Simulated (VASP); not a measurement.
Level of theory: PBE GGA, VASP's PBE PAW potentials (set 64) (plane waves; VASP).

VASP ran on this input.

POSCAR:
```
Ni3Al(100) slab
1
    3.5669017113     0.0000000000     0.0000000000
    0.0000000000     3.5669017113     0.0000000000
    0.0000000000     0.0000000000    25.6876871143
Ni Al
9 3
Direct
  0.0000000000   0.5000000000   0.3277160546
  0.5000000000   0.0000000000   0.3277160546
  0.5000000000   0.5000000000   0.3942809665
  0.0000000000   0.5000000000   0.4651178756
  0.5000000000   0.0000000000   0.4651178756
  0.5000000000   0.5000000000   0.5348932948
  0.0000000000   0.5000000000   0.6047837718
  0.5000000000   0.0000000000   0.6047837718
  0.5000000000   0.5000000000   0.6725597388
  0.0000000000   0.0000000000   0.3949643566
  0.0000000000   0.0000000000   0.5351923923
  0.0000000000   0.0000000000   0.6728738469
```

**INCAR**
```
SYSTEM = Ni3Al(100) slab
PREC = Normal
ENCUT = 400
EDIFF = 1E-6
NELM = 100
ALGO = Normal
LREAL = .FALSE.
LASPH = .TRUE.
ISMEAR = 1
SIGMA = 0.1
GGA = PE
LMAXMIX = 4
ISPIN = 2
MAGMOM = 0.5 0.5 0.5 0.5 0.5 0.5 0.5 0.5 0.5 0.0 0.0 0.0
LORBIT = 11
LWAVE = .FALSE.
LCHARG = .FALSE.
NELMIN = 4
LDIPOL = .TRUE.
IDIPOL = 3
DIPOL = 0.5 0.5 0.5
LVHAR = .TRUE.
```

KPOINTS:
```
Automatic mesh
0
Gamma
8 8 1
0 0 0
```

POTCAR, in this order: Ni Al (PBE.64 set). Program: vasp_std. Read from the step before: WAVECAR.

What VASP printed:

### OUTCAR
```
 ion  position               nearest neighbor table
   1  0.000  0.500  0.328-   3 2.47   3 2.47  10 2.48  10 2.48   2 2.52   2 2.52   2 2.52   2 2.52
  LATTYP: Found a simple tetragonal cell.
 ALAT       =     3.5669017113
 C/A-ratio  =     7.2016806723
 Subroutine PRICEL returns:
 Original cell was already a primitive cell.
 Subroutine GETGRP returns: Found  8 space group operations
The static configuration has the point symmetry C_4v.
The dynamic configuration has the point symmetry C_4v.
The overall configuration has the point symmetry C_4v.
 Subroutine INISYM returns: Found  8 space group operations
 Subroutine IBZKPT returns following result:
 Found     15 irreducible k-points:

 Following reciprocal coordinates:
            Coordinates               Weight
  0.000000  0.000000  0.000000      1.000000
  0.125000  0.000000  0.000000      4.000000
  0.250000  0.000000  0.000000      4.000000
  0.375000  0.000000  0.000000      4.000000
  0.500000  0.000000  0.000000      2.000000
  0.125000  0.125000  0.000000      4.000000
  0.250000  0.125000  0.000000      8.000000
  0.375000  0.125000  0.000000      8.000000
  0.500000  0.125000  0.000000      4.000000
  0.250000  0.250000  0.000000      4.000000
  0.375000  0.250000  0.000000      8.000000
  0.500000  0.250000  0.000000      4.000000
  0.375000  0.375000  0.000000      4.000000
  0.500000  0.375000  0.000000      4.000000
  0.500000  0.500000  0.000000      1.000000
   k-points           NKPTS =     15   k-points in BZ     NKDIM =     15   number of bands    NBANDS=     61
   number of dos      NEDOS =    301   number of ions     NIONS =     12
   total plane-waves  NPLWV =  40824
   dimension x,y,z NGX =    18 NGY =   18 NGZ =  126
   dimension x,y,z NGXF=    36 NGYF=   36 NGZF=  252
   ions per type =               9   3
   PREC   = normal    normal or accurate (medium, high low for compatibility)
   ISTART =      1    job   : 0-new  1-cont  2-samecut
...
```

### OSZICAR
```
       N       E                     dE             d eps       ncg     rms          rms(c)
DAV:   1    -0.623097315168E+02   -0.62310E+02   -0.11084E-04  2811   0.136E-01    0.880E-02
DAV:   2    -0.623266384642E+02   -0.16907E-01   -0.80823E-02  5598   0.321E+00    0.197E+00
DAV:   3    -0.623079372995E+02    0.18701E-01   -0.68034E-02  5411   0.308E+00    0.792E-02
DAV:   4    -0.623096070939E+02   -0.16698E-02   -0.37338E-04  5176   0.291E-01    0.977E-02
DAV:   5    -0.623096742334E+02   -0.67140E-04   -0.19809E-04  4718   0.274E-01    0.244E-02
DAV:   6    -0.623096945029E+02   -0.20269E-04   -0.24000E-05  4875   0.757E-02    0.131E-02
DAV:   7    -0.623096958472E+02   -0.13443E-05   -0.41716E-06  3509   0.292E-02    0.131E-02
DAV:   8    -0.623096950890E+02    0.75818E-06   -0.15132E-06  2080   0.219E-02
   1 F= -.62309695E+02 E0= -.62309692E+02  d E =-.101963E-04  mag=     1.9514
```

File OUTCAR:
```
------------------------ aborting loop because EDIFF is reached ----------------------------------------
  FORCE on cell =-STRESS in cart. coord.  units (eV):
  Direction    XX          YY          ZZ          XY          YZ          ZX
  --------------------------------------------------------------------------------------
  Total       -3.9856168     -3.9856168     -1.7048705      0.0000000      0.0000000      0.0000000
  in kB      -19.5388425    -19.5388425     -8.3578521      0.0000000      0.0000000      0.0000000
  external PRESSURE =     -15.8118457 kB  Pullay stress =       0.0000000 kB
  volume of cell :      326.82
      direct lattice vectors                 reciprocal lattice vectors
     3.566901711  0.000000000  0.000000000     0.280355356  0.000000000  0.000000000
     0.000000000  3.566901711  0.000000000     0.000000000  0.280355356  0.000000000
     0.000000000  0.000000000 25.687687114     0.000000000  0.000000000  0.038929157
 POSITION                                       TOTAL-FORCE (eV/Angst)
 -----------------------------------------------------------------------------------
      0.00000      1.78345      8.41827        -0.000000     -0.000000      0.040084
      1.78345      0.00000      8.41827         0.000000      0.000000      0.040084
      1.78345      1.78345     10.12817        -0.000000     -0.000000      0.095378
      0.00000      1.78345     11.94780        -0.000000      0.000000     -0.095741
      1.78345      0.00000     11.94780        -0.000000      0.000000     -0.095741
      1.78345      1.78345     13.74017        -0.000000     -0.000000      0.036794
      0.00000      1.78345     15.53550        -0.000000      0.000000     -0.019067
      1.78345      0.00000     15.53550        -0.000000      0.000000     -0.019067
      1.78345      1.78345     17.27650        -0.000000     -0.000000     -0.077351
      0.00000      0.00000     10.14572        -0.000000      0.000000      0.091222
      0.00000      0.00000     13.74785        -0.000000      0.000000      0.051389
      0.00000      0.00000     17.28457        -0.000000      0.000000     -0.047985
 -----------------------------------------------------------------------------------
    total drift:                                0.000000      0.000000      0.010552
  FREE ENERGIE OF THE ION-ELECTRON SYSTEM (eV)
  ---------------------------------------------------
  free  energy   TOTEN  =       -62.3096950890 eV

  energy  without entropy=      -62.3096848927  energy(sigma->0) =      -62.30969169

 total charge

# of ion       s       p       d       tot
------------------------------------------
    1        0.474   0.338   8.380   9.192
    2        0.474   0.338   8.380   9.192
    3        0.497   0.512   8.371   9.380
    4        0.485   0.502   8.370   9.356
    5        0.485   0.502   8.370   9.356
    6        0.486   0.509   8.374   9.369
    7        0.490   0.515   8.386   9.391
    8        0.490   0.515   8.386   9.391
    9        0.447   0.367   8.442   9.256
   10        0.402   0.396   0.000   0.798
   11        0.407   0.389   0.000   0.796
   12        0.438   0.344   0.000   0.782
--------------------------------------------------
tot          5.575   5.226  75.459  86.260

 magnetization (x)

# of ion       s       p       d       tot
------------------------------------------
    1       -0.002  -0.004   0.384   0.378
    2       -0.002  -0.004   0.384   0.378
    3       -0.003  -0.011   0.350   0.336
    4       -0.004  -0.012   0.293   0.277
    5       -0.004  -0.012   0.293   0.277
    6       -0.003  -0.010   0.225   0.212
    7       -0.002  -0.007   0.127   0.117
    8       -0.002  -0.007   0.127   0.117
    9       -0.003  -0.004   0.011   0.004
   10       -0.001  -0.009   0.000  -0.010
   11       -0.001  -0.007   0.000  -0.008
   12       -0.001  -0.004   0.000  -0.005
--------------------------------------------------
tot         -0.027  -0.093   2.193   2.073
```
(Selected blocks of OUTCAR.)

The run did not end as a converged relaxation.

The cell is a thin slab with vacuum, built from Ni3Al (L1_2): (100) face.
